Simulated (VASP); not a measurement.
# LiPdF3 (P6_3/mmc) in VASP: single point with r2SCAN

Aim: the single point of LiPdF3 with r2SCAN.

Everything below comes from runs of VASP 6.6.1. Logs are shortened: lines on timing, memory, paths and dates and some standing lists are left out, and cuts for length are marked.

### Step 1. The structure

Symmetry: P6_3/mmc, No. 194, hexagonal system. The conventional cell has a = 5.309 Å, b = 5.309 Å, c = 4.448 Å, α = 90.00°, β = 90.00°, γ = 120.00°. Pd (site symmetry -3m) has 6 F at 1.97 Å and 2 Pd at 2.22 Å as nearest neighbours. Li (site symmetry -6m2) is surrounded by 3 F at 1.44 Å. F (site symmetry mm2) has 1 Li at 1.44 Å as nearest neighbours.

The cell was built by a generator and needn't be a form met in nature.

### Step 2. Single point, r2SCAN

Input file POSCAR:

```
LiPdF3
1.0
    2.6542713825      4.5973328916      0.0000000000
   -2.6542713825      4.5973328916      0.0000000000
    0.0000000000      0.0000000000      4.4479070500
Pd Li F
2 2 6
Direct
    0.0000000000      0.0000000000      0.0000000000
    0.0000000000      0.0000000000      0.5000000000
    0.3333333333      0.3333333333      0.7500000000
    0.6666666667      0.6666666667      0.2500000000
    0.8229380475      0.8229380475      0.2500000000
    0.1770619525      0.6458760949      0.7500000000
    0.3541239051      0.8229380475      0.2500000000
    0.1770619525      0.1770619525      0.7500000000
    0.8229380475      0.3541239051      0.2500000000
    0.6458760949      0.1770619525      0.7500000000
```

Input file INCAR.step1:

```
PREC = Accurate ; ENCUT = 520
ISMEAR = -1 ; SIGMA = 0.1
LREAL = False ; LASPH = True
NELM = 100 ; NBANDS = 45
GGA = PE ; ALGO = Normal
EDIFF = 1E-4 ; LWAVE = True
LCHARG = False
```

Input file INCAR.step2:

```
PREC = Accurate ; ENCUT = 520
EDIFF = 1E-6 ; ISMEAR = -1
SIGMA = 0.1 ; LREAL = False
LASPH = True ; NELM = 100
ALGO = Normal ; ISIF = 2
LWAVE = False ; LCHARG = True
METAGGA = R2SCAN ; LMIXTAU = True
LELF = True ; LVHAR = True
NBANDS = 45 ; ISTART = 1
```

Input file KPOINTS:

```
regular mesh
0
Gamma
  6 6 7
```

Potentials or basis: VASP PAW PBE potentials, release 64 (Pd, Li_sv, F).

On the command line:

```console
$ cat potpaw_PBE.64/Pd/POTCAR potpaw_PBE.64/Li_sv/POTCAR potpaw_PBE.64/F/POTCAR > POTCAR
$ cp INCAR.step1 INCAR
$ mpirun -np 1 vasp_std > vasp.out
$ cp INCAR.step2 INCAR
$ mpirun -np 1 vasp_std > vasp.out
```

OUTCAR:

```text
PREC = Accurate
   ENCUT = 520
   EDIFF = 1E-6
   ISMEAR = -1
   LREAL = False
   LASPH = True
   NELM = 100
   ISIF = 2
   METAGGA = R2SCAN
   ISTART = 1

 ion  position               nearest neighbor table
   1  0.000  0.000  0.000-   5 1.97   8 1.97   7 1.97   6 1.97   9 1.97  10 1.97   2 2.22   2 2.22

   2  0.000  0.000  0.500-   5 1.97   8 1.97   7 1.97   6 1.97   9 1.97  10 1.97   1 2.22   1 2.22

   3  0.333  0.333  0.750-   6 1.44  10 1.44   8 1.44
   4  0.667  0.667  0.250-   7 1.44   9 1.44   5 1.44
   5  0.823  0.823  0.250-   4 1.44   2 1.97   1 1.97
   6  0.177  0.646  0.750-   3 1.44   2 1.97   1 1.97
   7  0.354  0.823  0.250-   4 1.44   2 1.97   1 1.97
   8  0.177  0.177  0.750-   3 1.44   2 1.97   1 1.97
   9  0.823  0.354  0.250-   4 1.44   2 1.97   1 1.97
  10  0.646  0.177  0.750-   3 1.44   2 1.97   1 1.97

  LATTYP: Found a hexagonal cell.
 ALAT       =     5.3085427650
 C/A-ratio  =     0.8378772192

  Lattice vectors:

 A1 = (   2.6542713825,  -4.5973328916,   0.0000000000)
 A2 = (   2.6542713825,   4.5973328916,   0.0000000000)
 A3 = (   0.0000000000,   0.0000000000,   4.4479070500)

Analysis of symmetry for initial positions (statically):
=====================================================================
 Subroutine PRICEL returns:
 Original cell was already a primitive cell.

 Routine SETGRP: Setting up the symmetry group for a
 hexagonal supercell.

 Subroutine GETGRP returns: Found 24 space group operations
 (whereof 12 operations were pure point group operations)
 out of a pool of 24 trial point group operations.

The static configuration has the point symmetry D_3d.
 The point group associated with its full space group is D_6h.

Analysis of symmetry for dynamics (positions and initial velocities):
=====================================================================
 Subroutine PRICEL returns:
 Original cell was already a primitive cell.

 Routine SETGRP: Setting up the symmetry group for a
 hexagonal supercell.

 Subroutine GETGRP returns: Found 24 space group operations
 (whereof 12 operations were pure point group operations)
 out of a pool of 24 trial point group operations.

The dynamic configuration has the point symmetry D_3d.
 The point group associated with its full space group is D_6h.

 Subroutine INISYM returns: Found 24 space group operations
 (whereof 12 operations are pure point group operations),
 and found     1 'primitive' translations

----------------------------------------------------------------------------------------

                                     Primitive cell

  volume of cell :     108.5518

  direct lattice vectors                    reciprocal lattice vectors
     2.654271383  4.597332892  0.000000000     0.188375613  0.108758711  0.000000000
    -2.654271383  4.597332892  0.000000000    -0.188375613  0.108758711  0.000000000
     0.000000000  0.000000000  4.447907050     0.000000000  0.000000000  0.224824842

  length of vectors
     5.308542765  5.308542765  4.447907050     0.217517422  0.217517422  0.224824842

  position of ions in fractional coordinates (direct lattice)
     0.000000000  0.000000000  0.000000000
     0.000000000  0.000000000  0.500000000
     0.333333333  0.333333333  0.750000000
     0.666666667  0.666666667  0.250000000
     0.822938048  0.822938048  0.250000000
     0.177061952  0.645876095  0.750000000
     0.354123905  0.822938048  0.250000000
     0.177061952  0.177061952  0.750000000
     0.822938048  0.354123905  0.250000000
     0.645876095  0.177061952  0.750000000

  ion indices of the primitive-cell ions
   primitive index   ion index
                 1           1
                 2           2
                 3           3
                 4           4
                 5           5
                 6           6
                 7           7
                 8           8
                 9           9
                10          10

----------------------------------------------------------------------------------------

 KPOINTS: regular mesh

Automatic generation of k-mesh.
 Grid dimensions read from file:
 generate k-points for:    6    6    7

 Generating k-lattice:

  Cartesian coordinates                     Fractional coordinates (reciprocal lattice)
     0.031395936  0.018126452  0.000000000     0.166666667  0.000000000  0.000000000
    -0.031395936  0.018126452  0.000000000     0.000000000  0.166666667  0.000000000
     0.000000000  0.000000000  0.032117835     0.000000000  0.000000000  0.142857143

  Length of vectors
     0.036252904  0.036252904  0.032117835

  Shift w.r.t. Gamma in fractional coordinates (k-lattice)
     0.000000000  0.000000000  0.000000000

 Subroutine IBZKPT returns following result:
 ===========================================

 Found     28 irreducible k-points:

 Following reciprocal coordinates:
            Coordinates               Weight
  0.000000  0.000000  0.000000      1.000000
  0.166667 -0.000000  0.000000      6.000000
  0.333333 -0.000000  0.000000      6.000000
  0.500000 -0.000000  0.000000      3.000000
  0.333333  0.166667  0.000000      6.000000
  0.500000  0.166667  0.000000     12.000000
[... 16 lines left out ...]
  0.166667 -0.000000  0.428571     12.000000
  0.333333 -0.000000  0.428571     12.000000
 [... further k-points ...]
   k-points           NKPTS =     28   k-points in BZ     NKDIM =     28   number of bands    NBANDS=     45
   number of dos      NEDOS =    301   number of ions     NIONS =     10
   total plane-waves  NPLWV =  57600
   dimension x,y,z NGX =    40 NGY =   40 NGZ =   36
   dimension x,y,z NGXF=    80 NGYF=   80 NGZF=   72
   ions per type =               2   2   6
   NGX,Y,Z   is equivalent  to a cutoff of  12.53, 12.53, 13.46 a.u.
   NGXF,Y,Z  is equivalent  to a cutoff of  25.05, 25.05, 26.91 a.u.
 SYSTEM =  unknown system
   PREC   = accura    normal or accurate (medium, high low for compatibility)
   ISTART =      1    job   : 0-new  1-cont  2-samecut
   ICHARG =      0    charge: 1-file 2-atom 10-const
   ISPIN  =      1    spin polarized calculation?
   LNONCOLLINEAR =      F non collinear calculations
   LSORBIT =      F    spin-orbit coupling
   LASPH  =      T    aspherical Exc in radial PAW
   ENCUT  =  520.0 eV  38.22 Ry    6.18 a.u.   9.87  9.87  8.27*2*pi/ulx,y,z
   NELM   =    100;   NELMIN=  2; NELMDL=  0     # of ELM steps
   EDIFF  = 0.1E-05   stopping-criterion for ELM
   LREAL  =      F    real-space projection
   EDIFFG = 0.1E-04   stopping-criterion for IOM
   NSW    =      0    number of steps for IOM
   IBRION =     -1    ionic relax: 0-MD 1-quasi-New 2-CG
   NFREE  =      0    steps in history (QN), initial steepest desc. (CG)
   ISIF   =      2    stress and relaxation
   ISYM   =      2    0-nonsym 1-usesym 2-fastsym
   POTIM  = 0.5000    time-step for ionic-motion
   TEBEG  =    0.0;   TEEND  =   0.0 temperature during run
   PSTRESS=    0.0 pullay stress
   NELECT =      68.0000    total number of electrons
   NUPDOWN=      -1.0000    fix difference up-down
   EMIN   =  10.00;   EMAX   =-10.00  energy-range for DOS
   EFERMI =   0.00;   METHOD = LEGACY
   ISMEAR =    -1;   SIGMA  =   0.10  broadening in eV -4-tet -1-fermi 0-gaus
   EFERMI_NEDOS =   21; number of points for ismear=-14 and -15
   IALGO  =     38    algorithm
   IMIX   =      4    mixing-type and parameters
     AMIX     =   0.40;   BMIX     =  1.00
     AMIX_MAG =   1.60;   BMIX_MAG =  1.00
  volume/ion in A,a.u.               =      10.86        73.25
  Fermi-wavevector in a.u.,A,eV,Ry     =   1.400766  2.647063 26.696595  1.962144
  Thomas-Fermi vector in A             =   2.523694
   LORBIT       =      0    0 simple, 1 ext, 2 COOP (PROOUT), +10 PAW based schemes
   METAGGA = R2SCAN    functional components
   LHFCALC =     F    Hartree Fock is set to
   AEXX    =    0.0000 exact exchange contribution
   IVDW    =     0    specifies the selected vdW correction
   LEPSILON=     F    determine dielectric tensor
   LRPA    =     F    only Hartree local field effects (RPA)
 non-spin polarized calculation
  energy-cutoff  :      520.00
  volume of cell :      108.55
 maximum number of plane-waves:      2943
   NGX = 19   NGY = 19   NGZ = 17

 number of electron      67.9999989 magnetization

 Free energy of the ion-electron system (eV)
  ---------------------------------------------------
  ext. energy  EPLUGINS =         0.00000000
  ---------------------------------------------------
  free energy    TOTEN  =       -75.69463219 eV

  energy without entropy =      -75.19682627  energy(sigma->0) =      -75.44572923

 E-fermi :   4.2266     XC(G=0): -10.4121

 val. band max:        4.2245167881   @ k =   0.1667  -0.0000   0.4286
 cond. band min:       4.2334210536   @ k =   0.0000   0.0000   0.4286
 fundamental gap:      0.0089042655
 Fermi energy:         4.2265704524

 k-point     1 :       0.0000    0.0000    0.0000
  band No.  band energies     occupation
      1     -41.6031      2.00000
      2     -41.6001      2.00000
      3     -22.7128      2.00000
      4     -22.6017      2.00000
      5     -22.6017      2.00000
      6     -22.4422      2.00000
[... 37 lines left out ...]
     44      15.1109      0.00000
     45      15.9426      0.00000

 k-point     2 :       0.1667   -0.0000    0.0000
  band No.  band energies     occupation
      1     -41.6029      2.00000
      2     -41.6003      2.00000
      3     -22.7796      2.00000
      4     -22.5991      2.00000
      5     -22.5670      2.00000
      6     -22.4460      2.00000
[... 37 lines left out ...]
     44      15.8003      0.00000
     45      15.9318      0.00000

 k-point     3 :       0.3333   -0.0000    0.0000
  band No.  band energies     occupation
      1     -41.6024      2.00000
      2     -41.6008      2.00000
      3     -22.8702      2.00000
      4     -22.5927      2.00000
      5     -22.4722      2.00000
      6     -22.4542      2.00000
[... 997 lines left out ...]
     44      15.7068      0.00000
     45      16.6346      0.00000

 k-point    24 :       0.3333   -0.0000    0.4286
  band No.  band energies     occupation
      1     -41.6017      2.00000
      2     -41.6014      2.00000
      3     -22.6321      2.00000
      4     -22.5336      2.00000
      5     -22.5235      2.00000
      6     -22.5028      2.00000
[... 37 lines left out ...]
     44      15.3326      0.00000
     45      17.3690      0.00000

 [... further k-points ...]
[... 5 lines left out ...]
  --------------------------------------------------------------------------------------
  -------------------------------------------------------------------------------------
  Total       53.1207145     53.1207145     51.1858229     -0.0000000      0.0000000     -0.0000000
  in kB      784.0387272    784.0387272    755.4805648     -0.0000000      0.0000000     -0.0000000
  external PRESSURE =     774.5193397 kB  Pullay stress =       0.0000000 kB

 VOLUME and BASIS-vectors are now :
 -----------------------------------------------------------------------------
  energy-cutoff  :      520.00
  volume of cell :      108.55
      direct lattice vectors                 reciprocal lattice vectors
     2.654271383  4.597332892  0.000000000     0.188375613  0.108758711  0.000000000
    -2.654271383  4.597332892  0.000000000    -0.188375613  0.108758711  0.000000000
     0.000000000  0.000000000  4.447907050     0.000000000  0.000000000  0.224824842

 POSITION                                       TOTAL-FORCE (eV/Angst)
 -----------------------------------------------------------------------------------
      0.00000      0.00000      0.00000         0.000000      0.000000      0.000000
      0.00000      0.00000      2.22395         0.000000      0.000000      0.000000
      0.00000      3.06489      3.33593         0.000000      0.000000      0.000000
      0.00000      6.12978      1.11198         0.000000     -0.000000     -0.000000
      0.00000      7.56664      1.11198         0.000000      0.277866     -0.000000
     -1.24436      3.78332      3.33593        -0.240639      0.138933     -0.000000
     -1.24436      5.41135      1.11198        -0.240639     -0.138933      0.000000
      0.00000      1.62803      3.33593         0.000000     -0.277866      0.000000
      1.24436      5.41135      1.11198         0.240639     -0.138933      0.000000
      1.24436      3.78332      3.33593         0.240639      0.138933     -0.000000
 -----------------------------------------------------------------------------------
    total drift:                               -0.000000      0.000000      0.000000

  FREE ENERGIE OF THE ION-ELECTRON SYSTEM (eV)
  ---------------------------------------------------
  free  energy   TOTEN  =       -75.6946321881 eV

  energy  without entropy=      -75.1968262671  energy(sigma->0) =      -75.44572923
```

Run time: 6.5 min. Hardware: 1 thread of Intel Xeon Platinum 8488C (Sapphire Rapids), shared host; peak memory 0.31 GiB.

Results:

```yaml
Free_energy: -75.6946 eV
Largest_force: 0.278 eV/Å
Band_gap_on_the_k_mesh: none (metal or under the smearing width)
```

Forces in eV/Å, atoms in the order of the input:
```
Pd   0.000  0.000  0.000
Pd   0.000  0.000  0.000
Li   0.000  0.000  0.000
Li   0.000  0.000  0.000
F    0.000  0.278  0.000
F   -0.241  0.139  0.000
F   -0.241 -0.139  0.000
F    0.000 -0.278  0.000
F    0.241 -0.139  0.000
F    0.241  0.139  0.000
```

Levels at points of the mesh, in eV from the Fermi level:
| k point | band 29 | band 30 | band 31 | band 32 | band 33 | band 34 | band 35 | band 36 | band 37 | band 38 |
| --- | --- | --- | --- | --- | --- | --- | --- | --- | --- | --- |
| (0.00, 0.00, 0.00) | -3.26 | -2.20 | -2.20 | -0.03 | -0.03 | 0.12 | 0.12 | 0.49 | 2.76 | 6.56 |
| (0.50, 0.00, 0.00) | -2.67 | -2.21 | -2.20 | -0.27 | -0.02 | 0.06 | 0.12 | 0.62 | 4.94 | 5.07 |

Caveat: the cutoff is under 1.25 times the usual one of these potentials, so pressure, stress and relaxed cells hold a basis-set (Pulay) error; the pressure on the cell as given is tens of GPa; the PAW data sets were made with another functional, which shifts forces and pressure a little.
